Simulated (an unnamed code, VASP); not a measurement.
# Cross-check of TePtS between VASP and the unnamed code, part 2 of 2

One calculation is typed for both programs; each brings its own data sets. How far apart do they land? The cell is taken from a series of runs on this material, whose earlier steps may have relaxed, scaled, displaced or heated it; both programs get it as it stands.

VASP 6.6.1 and the unnamed code.

So far: Starting point; VASP: zone-centre phonons, PBE, pair 1.

**3. The unnamed code: zone-centre phonons, PBE, pair 1**

Level of this step: the unnamed code beside VASP: Kohn-Sham DFT, plane waves, PBE (unnamed code).

The unnamed code runs on its PAW soft_1 files.

The same cell, functional and mesh now go to the unnamed code, which takes its cutoff from its data sets.

The input, input.yaml:

```yaml
crystal:
  lattice:
    - [3.8106982977, 0.0, 0.0]
    - [-1.9053491489, 3.3661647626, 0.0]
    - [0.0, 0.0, 30.0]
  atoms:
    - { symbol: Pt, position: [-0.0005836105, -0.001167221, 0.3348588351] }
    - { symbol: S, position: [0.3318823161, 0.6637646322, 0.3739041192] }
    - { symbol: Te, position: [0.6687012944, 0.3374025888, 0.2879037124] }
  periodic: [true, true, false]
kpoints:
  mp_grid: { grid: [9, 9, 1] }
hamiltonian:
  xc: pbe
  pseudopotentials: { kind: paw, paw: { folder: soft_1 } }
scf:
  occupations: { method: fixed }
output:
  eigenvalues: true
phonons:
  method: dfpt
```

Launch:

```
$ dft run input.yaml --threads 4 --pin off --max-ram 16384MiB --backend cpu --events-out ev --progress --plain --runs-dir out
```

Numbers of over 12 decimals in the logs are rounded to 6 here.

Output:

```text
zone centre: on kpoints.mp_grid the ground state, and the responses unless they are solved on pairs of k-points, stand on 25 of the mesh's 81 k-points, reduced under 2 symmetry operations, with k and −k counted as one. Each operation leaves every solved displacement unchanged or reverses it
Engine: dft, aarch64-unknown-linux-gnu
Pseudopotentials: kind: paw
Pseudopotential: Pt, paw, valence charge 18, recommended cutoff 420 eV (normal), soft_1/Pt.paw
Pseudopotential: S, paw, valence charge 6, recommended cutoff 420 eV (normal), soft_1/S.paw
Pseudopotential: Te, paw, valence charge 16, recommended cutoff 420 eV (normal), soft_1/Te.paw
Functional definition: PBE
  parameter kappa = 0.804
  parameter beta = 0.066725
  exchange = pbe_x(kappa = kappa, mu = beta*pi^2/3)
  correlation = pbe_c(beta = beta)
Crystal: 3 atoms, lattice volume = 384.823 Å³
Basis set: ecut = 420 eV, 7541 PW (Γ), exchange–correlation on 54×54×432 points (8 copies of the dense FFT grid, shifted against one another)
Bands: 24, of which v1, the nominal top of the filled ones, is band 20 counted from 1 (19 counted from 0)
Symmetry: 2 space group operations
k-points: 25 of 81 (time reversal used)
Non-local potential: Pt, projectors of the file, l = 0: 3, l = 1: 2, l = 2: 2, l = 3: 1
Non-local potential: S, projectors of the file, l = 0: 2, l = 1: 2, l = 2: 1
Non-local potential: Te, projectors of the file, l = 0: 2, l = 1: 2, l = 2: 2, l = 3: 1
PAW form: soft (Blöchl's): semilocal exchange-correlation on the pseudo side does not see the compensation charge
PAW one-centre angular grid: Pt, 590 points (default); XC on 64 Gauss nodes
PAW one-centre angular grid: S, 110 points (default); XC on 64 Gauss nodes
PAW one-centre angular grid: Te, 590 points (default); XC on 64 Gauss nodes
Initial density: superposition of atomic densities (neutral atoms: chi_scale 0, normalization atom)
Initial wavefunctions: pseudopotential atomic-orbital guess
Functional: x = pbe(κ = 0.804, μ = 0.219515), c = pbe(β = 0.066725)
SCF iter   1: F=—  HF=-20408.646795 eV  |F-HF|=—  |Δ(HF+E_count)|=         —  Δρ=3.17e-2  dr2=5.89e0  ethr=3.10e-3  ⟨swp⟩=7.7  Hψ=3215  notcnv=0  defer=50
preconditioner: auto → Resta (q_TF=auto, 1.871 Å⁻¹)  ε∞=2.1  [insulator: Δε(μ)=1.497 eV  Ē_g=8.290 eV  n_scr=18 (ndim 8)  ℏωp=8.9 eV  f_vac=0.781  ε∞_Penn≈2.1  vacuum switching on, ρ_ref=5.0e-3 e/Å³]
SCF iter   2: F=—  HF=-20408.699931 eV  |F-HF|=—  |Δ(HF+E_count)|=   5.31e-2  Δρ=2.53e-2  dr2=1.08e1  ethr=3.10e-3  ⟨swp⟩=5.3  Hψ=1874  notcnv=0  defer=49
SCF iter   3: F=—  HF=-20407.763251 eV  |F-HF|=—  |Δ(HF+E_count)|=   9.37e-1  Δρ=9.58e-3  dr2=1.34e0  ethr=3.10e-3  ⟨swp⟩=4.8  Hψ=1517  notcnv=0  defer=50
SCF iter   4: F=—  HF=-20407.649574 eV  |F-HF|=—  |Δ(HF+E_count)|=   1.14e-1  Δρ=7.31e-3  dr2=1.31e-1  ethr=3.10e-3  ⟨swp⟩=2.9  Hψ=910  notcnv=0  defer=48
SCF iter   5: F=—  HF=-20407.657921 eV  |F-HF|=—  |Δ(HF+E_count)|=   8.35e-3  Δρ=2.19e-3  dr2=2.27e-1  ethr=3.27e-4  ⟨swp⟩=4.4  Hψ=1234  notcnv=0  defer=50
SCF iter   6: F=—  HF=-20407.642993 eV  |F-HF|=—  |Δ(HF+E_count)|=   1.49e-2  Δρ=1.08e-3  dr2=5.10e-2  ethr=3.27e-4  ⟨swp⟩=2.4  Hψ=731  notcnv=0  defer=50
SCF iter   7: F=—  HF=-20407.639955 eV  |F-HF|=—  |Δ(HF+E_count)|=   3.04e-3  Δρ=3.06e-4  dr2=2.80e-3  ethr=1.28e-4  ⟨swp⟩=2.5  Hψ=804  notcnv=0  defer=50
SCF iter   8: F=—  HF=-20407.640254 eV  |F-HF|=—  |Δ(HF+E_count)|=   2.99e-4  Δρ=1.16e-4  dr2=2.76e-4  ethr=7.01e-6  ⟨swp⟩=3.6  Hψ=1245  notcnv=0  defer=50
SCF iter   9: F=—  HF=-20407.640258 eV  |F-HF|=—  |Δ(HF+E_count)|=   4.09e-6  Δρ=8.41e-5  dr2=2.68e-4  ethr=6.90e-7  ⟨swp⟩=2.8  Hψ=1031  notcnv=0  defer=50
SCF iter  10: F=—  HF=-20407.640235 eV  |F-HF|=—  |Δ(HF+E_count)|=   2.35e-5  Δρ=1.58e-5  dr2=8.87e-6  ethr=6.71e-7  ⟨swp⟩=1.5  Hψ=661  notcnv=0  defer=50
SCF iter  11: F=—  HF=-20407.640229 eV  |F-HF|=—  |Δ(HF+E_count)|=   5.59e-6  Δρ=5.63e-6  dr2=3.34e-7  ethr=2.22e-8  ⟨swp⟩=3.4  Hψ=1124  notcnv=0  defer=48
SCF iter  12: F=—  HF=-20407.640331 eV  |F-HF|=—  |Δ(HF+E_count)|=   1.02e-4  Δρ=2.40e-6  dr2=4.56e-8  ethr=8.35e-10  ⟨swp⟩=3.7  Hψ=1340  notcnv=0  defer=47
SCF iter  13: F=—  HF=-20407.640331 eV  |F-HF|=—  |Δ(HF+E_count)|=   5.40e-9  Δρ=7.40e-7  dr2=4.23e-9  ethr=1.14e-10  ⟨swp⟩=3.0  Hψ=1107  notcnv=0  defer=47
SCF iter  14: F=—  HF=-20407.640331 eV  |F-HF|=—  |Δ(HF+E_count)|=  4.77e-10  Δρ=3.02e-7  dr2=8.28e-10  ethr=1.06e-11  ⟨swp⟩=2.8  Hψ=1101  notcnv=0  defer=47
SCF iter  15: F=-20407.640331 eV  HF=-20407.640331 eV  |F-HF|=2.18e-11  |Δ(HF+E_count)|=  6.55e-11  Δρ=9.01e-8  dr2=5.24e-11  ethr=1.00e-12  ⟨swp⟩=22.3  Hψ=6958  notcnv=0
SCF 1 converged in 15 iterations: F = -20407.640331 eV  dr2 = 5.24e-11
  greatest PAW one-centre occupation: 1.000 electrons in one spin orbital (limit 2), on the Pt atom at site 0 (counted from 0), in its partial waves of l = 0
DFPT response loops at Γ: preconditioner auto → none (the input reference at scf.mixing.eps_inf says where Resta's filter doesn't serve); β = 0.50; Broyden in place of MSR1
SCF converged after 15 iterations
Free energy (F): -20407.640331 eV
Harris-Foulkes:  -20407.640331 eV  (|F-HF|=2.18e-11)
Internal energy: -20407.640331 eV  (E = F + TS)
E sigma→0 (E₀):  -20407.640331 eV
Fermi energy:    -5.492775 eV
--- Per-component energies (eV) ---
  E_band       = -1204.967559
  E_kinetic    = 871.378589
  E_local      = -74840.532220  (includes V_loc(G=0)·N_el)
  E_nonlocal   = 303.260300
  E_hartree    = 36819.068774
  E_xc         = -442.298145
  E_vxc        = -454.108002  (∫ρ·V_xc dr)
  E_paw        = -14763.408927  (= ΣΔE_a)
  E_vpaw       = -723.104499  (= ΣTr[D̂ρ^β])
  E_aug_tail   = 0.001192  (compensation charges beyond the density's cutoff)
  E_ewald      = 31644.890106
  E_smearing   = -0.000000  (= −TS)
  E_closure    = 0.000000  (closes the sum)
  Σ components = -20407.640331   (vs F -20407.640331, Δ=0.00e0)
--- Band table (eV; the first three rows and the last of 25) ---
  k-point 0: bands = [... 16 lower, -7.1139, -5.9708, -5.7518, -5.6334, -2.7985, -2.7684, -1.6510, -0.6149]
  k-point 1: bands = [... 16 lower, -7.3552, -6.1441, -5.6824, -5.6399, -3.5682, -2.9525, -1.3534, -0.3265]
  k-point 2: bands = [... 16 lower, -7.8323, -6.3778, -5.9806, -5.6255, -4.4470, -3.1681, -0.7424, -0.3699]
  k-point 24: bands = [... 16 lower, -7.9833, -7.2818, -7.0893, -5.8841, -4.3731, -3.6052, -0.3878, 0.5141]
--- Phonons (Γ-DFPT): 9 representative perturbations + reference, on 25 of 81 k-points (Σ response iterations 41) ---
  k mesh reduced under 2 symmetry operations, with k and −k counted as one. Each operation leaves every solved displacement unchanged or reverses it
  ASR residual: 3.327e-4 → 0.000e0 eV/Å²; symmetrization residual: 1.751e-5 eV/Å²
  ASR residual per site (eV/Å²): 3.33e-4 1.06e-4 7.09e-5
  Γ frequencies (cm⁻¹): 0.00 0.00 0.00 165.90 166.85 177.49 228.69 238.10 280.87
  non-analytic LO–TO correction: not included (Born effective charges unavailable; polar crystals: no LO–TO splitting at Γ)
```

Elapsed: 79 s, on 4 threads of Arm Neoverse V1, shared host; peak memory 1.3 GiB.

The column dr2 measures how far the density is from self-consistency, as an energy; F and HF (Harris–Foulkes) agree once it is small.

**4. Comparison**

Known differences besides the potentials themselves: fixed occupations in the unnamed code, narrow Gaussian smearing in VASP; the unnamed code cuts the interaction across the vacuum, VASP repeats the sheet without a dipole correction; the data sets hold 40 valence electrons in the unnamed code (on its PAW soft_1 files) and 22 in VASP; the cutoff is 420 eV in the unnamed code and 500 eV in VASP. Total energies have different zeros and are not compared.

Compared:

| quantity | unnamed code | VASP | difference |
| --- | --- | --- | --- |
| optical mode 1 (cm⁻¹) | 165.9 | 165.5 | +0.27 % |
| optical mode 2 (cm⁻¹) | 166.8 | 166.4 | +0.24 % |
| optical mode 3 (cm⁻¹) | 177.5 | 177.7 | -0.10 % |
| optical mode 4 (cm⁻¹) | 228.7 | 227.7 | +0.42 % |
| optical mode 5 (cm⁻¹) | 238.1 | 237.3 | +0.32 % |
| optical mode 6 (cm⁻¹) | 280.9 | 280.7 | +0.07 % |

Modes are paired by rising frequency, not by their patterns, so a pair may set unlike modes beside each other; they are those without the splitting of longitudinal modes. Where the cell holds vacuum, a pressure given here is an average over it and none of the material.

**5. The unnamed code: zone-centre phonons, PBE, pair 2**

Second derivatives magnify differences that forces hide, and they need a tight electronic threshold.

The cell is taken from a series of runs on this material, whose earlier steps may have relaxed, scaled, displaced or heated it; both programs get it as it stands.

input.yaml, the sections that differ from step 3:

```yaml
crystal:
  lattice:
    - [3.9250192467, 0.0, 0.0]
    - [-1.9625096234, 3.300161532, 0.0]
    - [0.0, 0.0, 30.0]
  atoms:
    - { symbol: Pt, position: [0.0009062007, 0.0018124014, 0.3348003279] }
    - { symbol: S, position: [0.3354886278, 0.6709772556, 0.3735863026] }
    - { symbol: Te, position: [0.6636051714, 0.3272103428, 0.2882800362] }
  periodic: [true, true, false]
# kpoints, hamiltonian, scf, output, phonons: as in step 3
```

Output:

```text
[...]
Crystal: 3 atoms, lattice volume = 388.596 Å³
Basis set: ecut = 420 eV, 7665 PW (Γ), exchange–correlation on 54×54×432 points (8 copies of the dense FFT grid, shifted against one another)
Bands: 24, of which v1, the nominal top of the filled ones, is band 20 counted from 1 (19 counted from 0)
Symmetry: 2 space group operations
k-points: 25 of 81 (time reversal used)
[...]
k-point 2: bands = [... 16 lower, -7.7489, -6.3325, -6.1568, -5.5237, -4.4425, -3.2786, -0.7105, -0.5319]
  k-point 24: bands = [... 16 lower, -8.1239, -7.2000, -7.0425, -5.9467, -4.3268, -3.7539, -0.2435, 0.4973]
[...]
ASR residual: 2.019e-4 → 0.000e0 eV/Å²; symmetrization residual: 2.386e-5 eV/Å²
  ASR residual per site (eV/Å²): 2.02e-4 1.22e-4 9.39e-5
  Γ frequencies (cm⁻¹): 0.00 0.00 0.00 164.89 166.45 177.15 221.86 236.99 278.63
[...]
[key lines of the parts left out:]
SCF converged after 15 iterations
Free energy (F): -20407.628040 eV
Fermi energy:    -5.494360 eV
```

It took 90 s on 4 threads of Arm Neoverse V1, shared host; peak memory 1.3 GiB.

**6. VASP: zone-centre phonons, PBE, pair 2**

The same cell, functional and mesh now go to VASP, with its own data sets.

The input, INCAR:

```
SYSTEM = TePtS
PREC = Accurate
ENCUT = 500
EDIFF = 1E-08
NELM = 120
ISMEAR = 0
SIGMA = 0.01
LREAL = .FALSE.
ALGO = Normal
GGA = PE
NBANDS = 17
LASPH = .TRUE.
LORBIT = 11
LWAVE = .FALSE.
LCHARG = .FALSE.
ISIF = 2
IBRION = 8
GGA_COMPAT = .FALSE.
EFERMI = MIDGAP
NELMDL = -8
KPAR = 2
```

The input, POSCAR:

```
TePtS
1.0
    3.9250192467      0.0000000000      0.0000000000
   -1.9625096234      3.3001615320      0.0000000000
    0.0000000000      0.0000000000     30.0000000000
Pt S Te
1 1 1
Direct
    0.0009062007      0.0018124014      0.3348003279
    0.3354886278      0.6709772556      0.3735863026
    0.6636051714      0.3272103428      0.2882800362
```

The input, KPOINTS:

```
Automatic mesh
0
Gamma
9 9 1
0 0 0
```

Potentials, in the order of the species: Pt, S and Te (PBE family, release 64).

Launch:

```
$ mpirun -np 2 vasp_std
```

Output:

```text
[... set-up lines as in an earlier step ...]
 entering main loop
       N       E                     dE             d eps       ncg     rms          rms(c)
DAV:   1     0.166399591133E+03    0.16640E+03   -0.63307E+03   850   0.859E+02
DAV:   2     0.597059251416E+01   -0.16043E+03   -0.15214E+03  1438   0.146E+02
DAV:   3    -0.148033190549E+02   -0.20774E+02   -0.20550E+02  1072   0.681E+01
DAV:   4    -0.152166562295E+02   -0.41334E+00   -0.41234E+00  1116   0.117E+01
[...]
DAV:  28    -0.141787776458E+02   -0.35756E-07   -0.75614E-11  1024   0.951E-05    0.151E-04
DAV:  29    -0.141787777964E+02   -0.15061E-06   -0.72055E-10   772   0.992E-05    0.655E-05
DAV:  30    -0.141787778016E+02   -0.52357E-08    0.22053E-10   994   0.337E-05
   1 F= -.14178778E+02 E0= -.14178778E+02  d E =0.000000E+00
 Linear response reoptimize wavefunctions to high precision
DAV:   1    -0.141787778215E+02   -0.19871E-07    0.16382E-10   699   0.307E-05
DAV:   2    -0.141787778215E+02   -0.13642E-10    0.28692E-10  1022   0.887E-06
 Linear response DOF=           9
 Linear response progress:
[...]
RMM:   9    -0.403580837415E-01    0.11040E-06    0.73738E-09  1541   0.255E-04    0.131E-04
RMM:  10    -0.403580335083E-01    0.50233E-07    0.80418E-09  1565   0.887E-05    0.678E-05
RMM:  11    -0.403580260817E-01    0.74267E-08   -0.12257E-08  1535   0.763E-05    0.102E-05
 first order change of Fermi-energy  -0.10953E+00
 force on displaced ion       3 direction 2 :   0.000  -8.327  -0.139
 Linear response progress:
  Degree of freedom:   9/  9
       N       E                     dE             d eps       ncg     rms          rms(c)
RMM:   1    -0.774226022951E-01   -0.77423E-01    0.25936E-02  1992   0.103E+00
RMM:   2    -0.765780439965E-01    0.84456E-03   -0.13881E-03  1395   0.210E-01    0.140E-01
RMM:   3    -0.763726821344E-01    0.20536E-03   -0.13765E-04  1439   0.618E-02    0.959E-02
RMM:   4    -0.762378113974E-01    0.13487E-03   -0.12174E-04  1544   0.548E-02    0.249E-02
[...]
RMM:  16    -0.762742930799E-01   -0.37136E-08   -0.26425E-07  1679   0.954E-05    0.259E-05
RMM:  17    -0.762743529777E-01   -0.59898E-07    0.37067E-08  1706   0.890E-05    0.376E-06
RMM:  18    -0.762743612165E-01   -0.82388E-08   -0.95634E-08  1636   0.534E-05    0.327E-06
 first order change of Fermi-energy   0.58930E+00
 force on displaced ion       3 direction 3 :   0.000  -0.141  -9.440
 Linear response finished
```

From OUTCAR (step 6):

```text
  Total       -1.6334289     -0.5133333     -0.0934100      0.0000000     -0.0034658      0.0000000
  in kB       -6.7346120     -2.1164682     -0.3851287      0.0000000     -0.0142896      0.0000000
  external PRESSURE =      -3.0787363 kB  Pullay stress =       0.0000000 kB

 POSITION                                       TOTAL-FORCE (eV/Angst)
 -----------------------------------------------------------------------------------
     -0.00000      0.00598     10.04401        -0.000000      0.000028      0.001657
     -0.00000      2.21433     11.20759         0.000000     -0.001323     -0.027635
      1.96251      1.07985      8.64840        -0.000000      0.001296      0.025978
 -----------------------------------------------------------------------------------
    total drift:                               -0.000002     -0.000153     -0.000114

[... 1 part as in an earlier step ...]

[... 1 further part left out ...]
```

**7. Side by side**

What differs besides the data sets and the points named for the pairs above, as far as they apply: the data sets hold 40 valence electrons in the unnamed code (on its PAW soft_1 files) and 22 in VASP. Total energies have different zeros and are not compared.

Both answers:

| quantity | unnamed code | VASP | difference |
| --- | --- | --- | --- |
| optical mode 1 (cm⁻¹) | 164.9 | 164.4 | +0.32 % |
| optical mode 2 (cm⁻¹) | 166.4 | 166.0 | +0.27 % |
| optical mode 3 (cm⁻¹) | 177.2 | 177.3 | -0.10 % |
| optical mode 4 (cm⁻¹) | 221.9 | 220.6 | +0.56 % |
| optical mode 5 (cm⁻¹) | 237.0 | 236.0 | +0.43 % |
| optical mode 6 (cm⁻¹) | 278.6 | 278.4 | +0.09 % |

Modes are paired by rising frequency, not by their patterns, so a pair may set unlike modes beside each other; they are those without the splitting of longitudinal modes. Where the cell holds vacuum, a pressure given here is an average over it and none of the material.

**8. Results**

```
r.m.s. difference of the optical zone-centre modes, each program's sorted by frequency (zone-centre phonons, PBE, pair 1) : 0.56 cm⁻¹
r.m.s. difference of the optical zone-centre modes, each program's sorted by frequency (zone-centre phonons, PBE, pair 2) : 0.72 cm⁻¹
difference in optical mode 4 (zone-centre phonons, PBE, pair 2)                                                           : +0.6 %
```

In words: The r.m.s. difference of the optical zone-centre modes, each program's sorted by frequency is 0.56 cm⁻¹ (zone-centre phonons, PBE, pair 1). The data sets hold unlike numbers of valence electrons (40 in the unnamed code and 22 in VASP), so part of the differences may come from the potentials. Among the rows given in per cent, the largest difference of the zone-centre phonons, PBE, pair 2 pair is in optical mode 4, +0.6 %. How closely two codes agree says nothing of how well the functional describes the real material.

[Lines on the potential files, build, host, timing and source positions are cut from VASP's logs without a mark.]

[Logs are printed without paths, hosts, clocks, repeated set-up lines and the standing remarks that a program may print on its own settings, such as how far it seeks lower states.]

[Hosts, paths, dates, database ids (printed as entryN), source tags and the programs' standing remarks are cut or masked in the printed files.]

[VASP runs that did not converge can be left out without a line of their own.]
